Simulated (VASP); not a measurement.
# BaSr (P4/mmm) in VASP: further runs

The runs below take BaSr through single point, relaxation of cell and atoms, with PBEsol.

Program: VASP 6.6.1. These are calculated values, not measurements. Logs are shortened: lines on timing, memory, paths and dates and some standing lists are left out, and cuts for length are marked.

## (1) The cell of the first run

Symmetry: P4/mmm, No. 123, tetragonal system. The conventional cell has a = 4.300 Å, b = 4.300 Å, c = 6.057 Å, α = 90.00°, β = 90.00°, γ = 90.00°. Within 5.6 Å of Sr (site symmetry 4/mmm) lie 8 Ba at 4.29 Å and 4 Sr at 4.30 Å. Within 5.6 Å of Ba (site symmetry 4/mmm) lie 8 Sr at 4.29 Å and 4 Ba at 4.30 Å.

## (2) Single point, PBEsol

Contents of INCAR:

```
SYSTEM = BaSr
PREC = Accurate
ENCUT = 520
EDIFF = 1E-7
ISMEAR = -1
SIGMA = 0.05
LREAL = .False.
LASPH = .True.
NELM = 100
ALGO = Normal
ISIF = 2
LWAVE = .False.
LCHARG = .False.
GGA = PS
NBANDS = 28
```

Contents of KPOINTS:

```
Automatic mesh
0
Gamma
  4 4 4
  0 0 0
```

Contents of POSCAR:

```
BaSr
1.0
    6.0567389921      0.0000000000      0.0000000000
    0.0000000000      6.0815154615      0.0000000000
    0.0000000000      0.0000000000      6.0815154615
Sr Ba
2 2
Direct
    0.0000000000      0.0000000000      0.0000000000
    0.0000000000      0.5000000000      0.5000000000
    0.5000000000      0.0000000000      0.5000000000
    0.5000000000      0.5000000000      0.0000000000
```

Potentials or basis: VASP PAW PBE potentials, release 64 (Sr_sv, Ba_sv).

Command:

```
cat potpaw_PBE.64/Sr_sv/POTCAR potpaw_PBE.64/Ba_sv/POTCAR > POTCAR
mpirun -np 1 vasp_std > vasp.out
```

OUTCAR:

```text
SYSTEM = BaSr
   PREC = Accurate
   ENCUT = 520
   EDIFF = 1E-7
   ISMEAR = -1
   LREAL = .False.
   LASPH = .True.
   NELM = 100
   ISIF = 2
   GGA = PS

 ion  position               nearest neighbor table
   1  0.000  0.000  0.000-   3 4.29   4 4.29   3 4.29   4 4.29   3 4.29   4 4.29   3 4.29   4 4.29
                             2 4.30   2 4.30   2 4.30   2 4.30
   2  0.000  0.500  0.500-   3 4.29   4 4.29   4 4.29   3 4.29   3 4.29   4 4.29   4 4.29   3 4.29
                             1 4.30   1 4.30   1 4.30   1 4.30
   3  0.500  0.000  0.500-   1 4.29   2 4.29   1 4.29   2 4.29   1 4.29   2 4.29   1 4.29   2 4.29
                             4 4.30   4 4.30   4 4.30   4 4.30
   4  0.500  0.500  0.000-   1 4.29   2 4.29   2 4.29   1 4.29   1 4.29   2 4.29   2 4.29   1 4.29
                             3 4.30   3 4.30   3 4.30   3 4.30

  LATTYP: Found a simple tetragonal cell.
 ALAT       =     6.0815154615
 C/A-ratio  =     0.9959259383

  Lattice vectors:

 A1 = (   0.0000000000,   6.0815154615,   0.0000000000)
 A2 = (   0.0000000000,   0.0000000000,   6.0815154615)
 A3 = (   6.0567389921,   0.0000000000,   0.0000000000)

Analysis of symmetry for initial positions (statically):
=====================================================================
 Subroutine PRICEL returns following result:

  LATTYP: Found a simple tetragonal cell.
 ALAT       =     4.3002808227
 C/A-ratio  =     1.4084519690

  Lattice vectors:

 A1 = (   0.0000000000,   3.0407577308,  -3.0407577308)
 A2 = (   0.0000000000,   3.0407577308,   3.0407577308)
 A3 = (   6.0567389921,   0.0000000000,   0.0000000000)

   2 primitive cells build up your supercell.

 Routine SETGRP: Setting up the symmetry group for a
 simple tetragonal supercell.

 Subroutine GETGRP returns: Found 16 space group operations
 (whereof 16 operations were pure point group operations)
 out of a pool of 16 trial point group operations.

The static configuration has the point symmetry D_4h.

Analysis of symmetry for dynamics (positions and initial velocities):
=====================================================================
 Subroutine PRICEL returns following result:

  LATTYP: Found a simple tetragonal cell.
 ALAT       =     4.3002808227
 C/A-ratio  =     1.4084519690

  Lattice vectors:

 A1 = (   0.0000000000,   3.0407577308,  -3.0407577308)
 A2 = (   0.0000000000,   3.0407577308,   3.0407577308)
 A3 = (   6.0567389921,   0.0000000000,   0.0000000000)

   2 primitive cells build up your supercell.

 Routine SETGRP: Setting up the symmetry group for a
 simple tetragonal supercell.

 Subroutine GETGRP returns: Found 16 space group operations
 (whereof 16 operations were pure point group operations)
 out of a pool of 16 trial point group operations.

The dynamic configuration has the point symmetry D_4h.

 Subroutine INISYM returns: Found 16 space group operations
 (whereof 16 operations are pure point group operations),
 and found     2 'primitive' translations

----------------------------------------------------------------------------------------

                                     Primitive cell

  volume of cell :     112.0037

  direct lattice vectors                    reciprocal lattice vectors
     0.000000000  3.040757731 -3.040757731     0.000000000  0.164432699 -0.164432699
     0.000000000  3.040757731  3.040757731     0.000000000  0.164432699  0.164432699
     6.056738992  0.000000000  0.000000000     0.165105348  0.000000000  0.000000000

  length of vectors
     4.300280823  4.300280823  6.056738992     0.232542953  0.232542953  0.165105348

  position of ions in fractional coordinates (direct lattice)
     0.000000000  0.000000000  0.000000000
     0.500000000  0.500000000  0.500000000

  ion indices of the primitive-cell ions
   primitive index   ion index
                 1           1
                 2           3

----------------------------------------------------------------------------------------

 KPOINTS: Automatic mesh

Automatic generation of k-mesh.
 Grid dimensions read from file:
 generate k-points for:    4    4    4

 Generating k-lattice:

  Cartesian coordinates                     Fractional coordinates (reciprocal lattice)
     0.041276337  0.000000000  0.000000000     0.250000000  0.000000000  0.000000000
     0.000000000  0.041108175  0.000000000     0.000000000  0.250000000  0.000000000
     0.000000000  0.000000000  0.041108175     0.000000000  0.000000000  0.250000000

  Length of vectors
     0.041276337  0.041108175  0.041108175

  Shift w.r.t. Gamma in fractional coordinates (k-lattice)
     0.000000000  0.000000000  0.000000000

 Subroutine IBZKPT returns following result:
 ===========================================

 Found     18 irreducible k-points:

 Following reciprocal coordinates:
            Coordinates               Weight
  0.000000  0.000000  0.000000      1.000000
  0.250000  0.000000  0.000000      2.000000
  0.500000  0.000000  0.000000      1.000000
  0.000000  0.250000  0.000000      4.000000
  0.250000  0.250000  0.000000      8.000000
  0.500000  0.250000  0.000000      4.000000
[... 10 lines left out ...]
  0.250000  0.500000  0.500000      2.000000
  0.500000  0.500000  0.500000      1.000000
   k-points           NKPTS =     18   k-points in BZ     NKDIM =     18   number of bands    NBANDS=     28
   number of dos      NEDOS =    301   number of ions     NIONS =      4
   total plane-waves  NPLWV = 110592
   dimension x,y,z NGX =    48 NGY =   48 NGZ =   48
   dimension x,y,z NGXF=    96 NGYF=   96 NGZF=   96
   ions per type =               2   2
   NGX,Y,Z   is equivalent  to a cutoff of  13.18, 13.12, 13.12 a.u.
   NGXF,Y,Z  is equivalent  to a cutoff of  26.35, 26.24, 26.24 a.u.
 SYSTEM =  BaSr
   PREC   = accura    normal or accurate (medium, high low for compatibility)
   ISTART =      0    job   : 0-new  1-cont  2-samecut
   ICHARG =      2    charge: 1-file 2-atom 10-const
   ISPIN  =      1    spin polarized calculation?
   LNONCOLLINEAR =      F non collinear calculations
   LSORBIT =      F    spin-orbit coupling
   LASPH  =      T    aspherical Exc in radial PAW
   ENCUT  =  520.0 eV  38.22 Ry    6.18 a.u.  11.26 11.31 11.31*2*pi/ulx,y,z
   NELM   =    100;   NELMIN=  2; NELMDL= -5     # of ELM steps
   EDIFF  = 0.1E-06   stopping-criterion for ELM
   LREAL  =      F    real-space projection
   EDIFFG = 0.1E-05   stopping-criterion for IOM
   NSW    =      0    number of steps for IOM
   IBRION =     -1    ionic relax: 0-MD 1-quasi-New 2-CG
   NFREE  =      0    steps in history (QN), initial steepest desc. (CG)
   ISIF   =      2    stress and relaxation
   ISYM   =      2    0-nonsym 1-usesym 2-fastsym
   POTIM  = 0.5000    time-step for ionic-motion
   TEBEG  =    0.0;   TEEND  =   0.0 temperature during run
   PSTRESS=    0.0 pullay stress
   NELECT =      40.0000    total number of electrons
   NUPDOWN=      -1.0000    fix difference up-down
   EMIN   =  10.00;   EMAX   =-10.00  energy-range for DOS
   EFERMI =   0.00;   METHOD = LEGACY
   ISMEAR =    -1;   SIGMA  =   0.05  broadening in eV -4-tet -1-fermi 0-gaus
   EFERMI_NEDOS =   21; number of points for ismear=-14 and -15
   IALGO  =     38    algorithm
   IMIX   =      4    mixing-type and parameters
     AMIX     =   0.40;   BMIX     =  1.00
     AMIX_MAG =   1.60;   BMIX_MAG =  1.00
  volume/ion in A,a.u.               =      56.00       377.92
  Fermi-wavevector in a.u.,A,eV,Ry     =   0.921879  1.742099 11.563063  0.849861
  Thomas-Fermi vector in A             =   2.047344
   LORBIT       =      0    0 simple, 1 ext, 2 COOP (PROOUT), +10 PAW based schemes
   GGA     = PS    functional components
   LHFCALC =     F    Hartree Fock is set to
   AEXX    =    0.0000 exact exchange contribution
   IVDW    =     0    specifies the selected vdW correction
   LEPSILON=     F    determine dielectric tensor
   LRPA    =     F    only Hartree local field effects (RPA)
 non-spin polarized calculation
  energy-cutoff  :      520.00
  volume of cell :      224.01
 maximum number of plane-waves:      6064
 NGX is ok and might be reduce to    48
   NGX = 23   NGY = 23   NGZ = 23

 number of electron      39.9999994 magnetization

 Free energy of the ion-electron system (eV)
  ---------------------------------------------------
  ext. energy  EPLUGINS =         0.00000000
  ---------------------------------------------------
  free energy    TOTEN  =        -7.94740332 eV

  energy without entropy =       -7.90324556  energy(sigma->0) =       -7.92532444

 E-fermi :   1.7417     XC(G=0):  -7.6396

 val. band max:        1.7211048901   @ k =   0.0000   0.0000   0.0000
 cond. band min:       1.7869945840   @ k =   0.5000   0.2500   0.2500
 fundamental gap:      0.0658896939
 Fermi energy:         1.7416742120

 k-point     1 :       0.0000    0.0000    0.0000
  band No.  band energies     occupation
      1     -34.7477      2.00000
      2     -34.7392      2.00000
      3     -27.0303      2.00000
      4     -26.9864      2.00000
      5     -16.7911      2.00000
      6     -16.7911      2.00000
[... 20 lines left out ...]
     27       3.7995      0.00000
     28       3.8009      0.00000

 k-point     2 :       0.2500    0.0000    0.0000
  band No.  band energies     occupation
      1     -34.7477      2.00000
      2     -34.7392      2.00000
      3     -27.0303      2.00000
      4     -26.9864      2.00000
      5     -16.7905      2.00000
      6     -16.7905      2.00000
[... 20 lines left out ...]
     27       3.3882      0.00000
     28       3.9911      0.00000

 k-point     3 :       0.5000    0.0000    0.0000
  band No.  band energies     occupation
      1     -34.7477      2.00000
      2     -34.7391      2.00000
      3     -27.0303      2.00000
      4     -26.9863      2.00000
      5     -16.7898      2.00000
      6     -16.7898      2.00000
[... 430 lines left out ...]
      3     -27.0081      2.00000
      4     -27.0081      2.00000
      5     -16.8023      2.00000
      6     -16.8023      2.00000
[... 20 lines left out ...]
     27       3.4394      0.00000
     28       3.4397      0.00000

 k-point    18 :       0.5000    0.5000    0.5000
  band No.  band energies     occupation
      1     -34.7434      2.00000
      2     -34.7434      2.00000
      3     -27.0080      2.00000
      4     -27.0080      2.00000
      5     -16.8037      2.00000
      6     -16.8037      2.00000
[... 20 lines left out ...]
     27       3.5630      0.00000
     28       3.5640      0.00000

------------------------ aborting loop because EDIFF is reached ----------------------------------------

  FORCE on cell =-STRESS in cart. coord.  units (eV):
  Direction    XX          YY          ZZ          XY          YZ          ZX
  --------------------------------------------------------------------------------------
  -------------------------------------------------------------------------------------
  Total        0.0369890      0.1052483      0.1052483     -0.0000000      0.0000000     -0.0000000
  in kB        0.2645579      0.7527716      0.7527716     -0.0000000      0.0000000     -0.0000000
  external PRESSURE =       0.5900337 kB  Pullay stress =       0.0000000 kB

 VOLUME and BASIS-vectors are now :
 -----------------------------------------------------------------------------
  energy-cutoff  :      520.00
  volume of cell :      224.01
      direct lattice vectors                 reciprocal lattice vectors
     6.056738992  0.000000000  0.000000000     0.165105348  0.000000000  0.000000000
     0.000000000  6.081515462  0.000000000     0.000000000  0.164432699  0.000000000
     0.000000000  0.000000000  6.081515462     0.000000000  0.000000000  0.164432699

 POSITION                                       TOTAL-FORCE (eV/Angst)
 -----------------------------------------------------------------------------------
      0.00000      0.00000      0.00000         0.000000      0.000000     -0.000000
      0.00000      3.04076      3.04076         0.000000      0.000000     -0.000000
      3.02837      0.00000      3.04076        -0.000000     -0.000000     -0.000000
      3.02837      3.04076      0.00000        -0.000000     -0.000000      0.000000
 -----------------------------------------------------------------------------------
    total drift:                                0.000000     -0.000000     -0.000000

  FREE ENERGIE OF THE ION-ELECTRON SYSTEM (eV)
  ---------------------------------------------------
  free  energy   TOTEN  =        -7.9474033196 eV

  energy  without entropy=       -7.9032455619  energy(sigma->0) =       -7.92532444
```

Wall time 81 s (1 thread of Intel Xeon Platinum 8259CL at 2.50GHz (Skylake/Cascade Lake), shared host); peak memory 0.37 GiB.

What came out:

| Item | Value |
| --- | --- |
| Free energy | -7.9474 eV |
| Pressure | 0.1 GPa |
| Band gap on the k mesh | zero (bands 20 and 21 overlap by 0.28 eV) |

Levels at points of the mesh, in eV from the Fermi level:
| k point | band 17 | band 18 | band 19 | band 20 | band 21 | band 22 | band 23 | band 24 |
| --- | --- | --- | --- | --- | --- | --- | --- | --- |
| (0.00, 0.00, 0.00) | -3.32 | -1.08 | -0.81 | -0.58 | -0.07 | -0.02 | -0.02 | 1.60 |
| (0.50, 0.00, 0.00) | -2.09 | -1.87 | -0.44 | 0.21 | 0.21 | 0.35 | 0.49 | 1.05 |
| (0.00, 0.50, 0.00) | -2.02 | -2.02 | -0.06 | -0.06 | 0.65 | 0.65 | 0.69 | 0.69 |
| (0.50, 0.50, 0.00) | -1.26 | -1.26 | -0.67 | -0.67 | 0.55 | 0.55 | 0.98 | 0.98 |
| (0.00, 0.50, 0.50) | -1.06 | -1.06 | -0.93 | -0.93 | 0.38 | 0.38 | 0.79 | 0.79 |
| (0.50, 0.50, 0.50) | -1.43 | -1.43 | -0.80 | -0.80 | 0.44 | 0.44 | 0.89 | 0.89 |

Caveat: the PAW data sets were made with another functional, which shifts forces and pressure a little; spin-orbit coupling is left out, which moves the levels of the heavy elements.

## (3) Relaxation of cell and atoms, PBEsol

This run uses another cell than the first one, of 59.58 Å³/atom.

Contents of INCAR:

```
PREC = Accurate
ENCUT = 600
EDIFF = 1E-6
ISMEAR = -1
SIGMA = 0.05
LREAL = False
LASPH = True
NELM = 100
ALGO = Normal
ISIF = 3
LWAVE = False
LCHARG = False
GGA = PS
IBRION = 2
NSW = 80
EDIFFG = -0.02
```

Contents of KPOINTS:

```
Automatic mesh
0
Gamma
  4 4 4
```

Contents of POSCAR:

```
BaSr
1.0
    6.2000000000      0.0000000000      0.0000000000
    0.0000000000      6.2000000000      0.0000000000
    0.0000000000      0.0000000000      6.2000000000
Sr Ba
2 2
Direct
    0.0000000000      0.0000000000      0.0000000000
    0.0000000000      0.5000000000      0.5000000000
    0.5000000000      0.0000000000      0.5000000000
    0.5000000000      0.5000000000      0.0000000000
```

Potentials or basis: VASP PAW PBE potentials, release 64 (Sr_sv, Ba_sv).

Command:

```
cat potpaw_PBE.64/Sr_sv/POTCAR potpaw_PBE.64/Ba_sv/POTCAR > POTCAR
mpirun -np 1 vasp_std > vasp.out
```

It took 4 min on 1 thread of Intel Xeon Platinum 8259CL at 2.50GHz (Skylake/Cascade Lake), shared host; peak memory 0.44 GiB.

The run converged. Its results:

```yaml
Free_energy: -7.9474 eV
Relaxed_volume: 56.43 Å³/atom
Relaxed_cell: a = 6.083 Å, b = 6.091 Å, c = 6.091 Å, α = 90.00°, β = 90.00°, γ = 90.00°
Space_group_after_relaxing_to_0.1_Å: P4/mmm (No. 123)
Energy_gained_by_relaxing: 5.8 meV/atom
Ionic_steps: 3
Pressure_after_relaxing: 0.0 GPa
Band_gap_on_the_k_mesh: zero (bands 20 and 21 overlap by 0.27 eV)
```

The path:
```csv
step,energy change (eV),largest force (eV/Å),pressure (GPa),volume (Å³)
1,0.0000,0.0000,-0.55,238.33
2,-0.0179,0.0000,-0.27,231.40
3,-0.0232,0.0000,-0.02,225.70
```

Final structure:
```yaml
crystal:
  lattice:
    - [6.08278, 0.00000, 0.00000]
    - [0.00000, 6.09143, 0.00000]
    - [0.00000, 0.00000, 6.09143]
  atoms:
    - { symbol: Sr, position: [0.00000, 0.00000, 0.00000] }
    - { symbol: Sr, position: [0.00000, 0.50000, 0.50000] }
    - { symbol: Ba, position: [0.50000, 0.00000, 0.50000] }
    - { symbol: Ba, position: [0.50000, 0.50000, 0.00000] }
```

Levels at points of the mesh, in eV from the Fermi level:
```tsv
k point	band 16	band 17	band 18	band 19	band 20	band 21	band 22	band 23	band 24
(0.00, 0.00, 0.00)	-13.80	-3.31	-1.07	-0.81	-0.57	-0.06	-0.02	-0.02	1.59
(0.50, 0.00, 0.00)	-13.80	-2.09	-1.87	-0.43	0.21	0.21	0.34	0.49	1.05
(0.00, 0.50, 0.00)	-13.94	-2.02	-2.02	-0.05	-0.05	0.64	0.64	0.68	0.68
(0.50, 0.50, 0.00)	-13.95	-1.26	-1.26	-0.68	-0.68	0.55	0.55	0.98	0.98
(0.00, 0.50, 0.50)	-13.77	-1.06	-1.06	-0.94	-0.94	0.37	0.37	0.79	0.79
(0.50, 0.50, 0.50)	-13.77	-1.42	-1.42	-0.79	-0.79	0.43	0.43	0.87	0.87
```

Caveat: the PAW data sets were made with another functional, which shifts forces and pressure a little; spin-orbit coupling is left out, which moves the levels of the heavy elements.

## (4) Single point, PBEsol

Contents of INCAR:

```
ALGO = Normal
EDIFF = 1E-7
ENCUT = 520
GGA = PS
ISIF = 2
ISMEAR = -1
LASPH = T
LCHARG = F
LREAL = F
LWAVE = F
NBANDS = 28
NELM = 100
PREC = Accurate
SIGMA = 0.05
```

Contents of KPOINTS:

```
k-points
0
Gamma
  4 4 4
```

Contents of POSCAR:

```
BaSr
1.0
    6.0567389921      0.0000000000      0.0000000000
    0.0000000000      6.0815154615      0.0000000000
    0.0000000000      0.0000000000      6.0815154615
Sr Ba
2 2
Direct
    0.0000000000      0.0000000000      0.0000000000
    0.0000000000      0.5000000000      0.5000000000
    0.5000000000      0.0000000000      0.5000000000
    0.5000000000      0.5000000000      0.0000000000
```

Command:

```
cat potpaw_PBE.64/Sr_sv/POTCAR potpaw_PBE.64/Ba_sv/POTCAR > POTCAR
mpirun -np 1 vasp_std > vasp.out
```

Wall time 3.4 min (1 thread of AMD EPYC 7R13, shared host); peak memory 0.34 GiB.

Results (log left out):

* Free energy: -7.9474 eV
* Pressure: 0.1 GPa
* Band gap on the k mesh: zero (bands 20 and 21 overlap by 0.28 eV)

Levels at points of the mesh, in eV from the Fermi level:
| k point | band 17 | band 18 | band 19 | band 20 | band 21 | band 22 | band 23 | band 24 |
| --- | --- | --- | --- | --- | --- | --- | --- | --- |
| (0.00, 0.00, 0.00) | -3.32 | -1.08 | -0.81 | -0.58 | -0.07 | -0.02 | -0.02 | 1.60 |
| (0.50, 0.00, 0.00) | -2.09 | -1.87 | -0.44 | 0.21 | 0.21 | 0.35 | 0.49 | 1.05 |
| (0.00, 0.50, 0.00) | -2.02 | -2.02 | -0.06 | -0.06 | 0.65 | 0.65 | 0.69 | 0.69 |
| (0.50, 0.50, 0.00) | -1.26 | -1.26 | -0.67 | -0.67 | 0.55 | 0.55 | 0.98 | 0.98 |
| (0.00, 0.50, 0.50) | -1.06 | -1.06 | -0.93 | -0.93 | 0.38 | 0.38 | 0.79 | 0.79 |
| (0.50, 0.50, 0.50) | -1.43 | -1.43 | -0.80 | -0.80 | 0.44 | 0.44 | 0.89 | 0.89 |

Caveat: the PAW data sets were made with another functional, which shifts forces and pressure a little; spin-orbit coupling is left out, which moves the levels of the heavy elements.
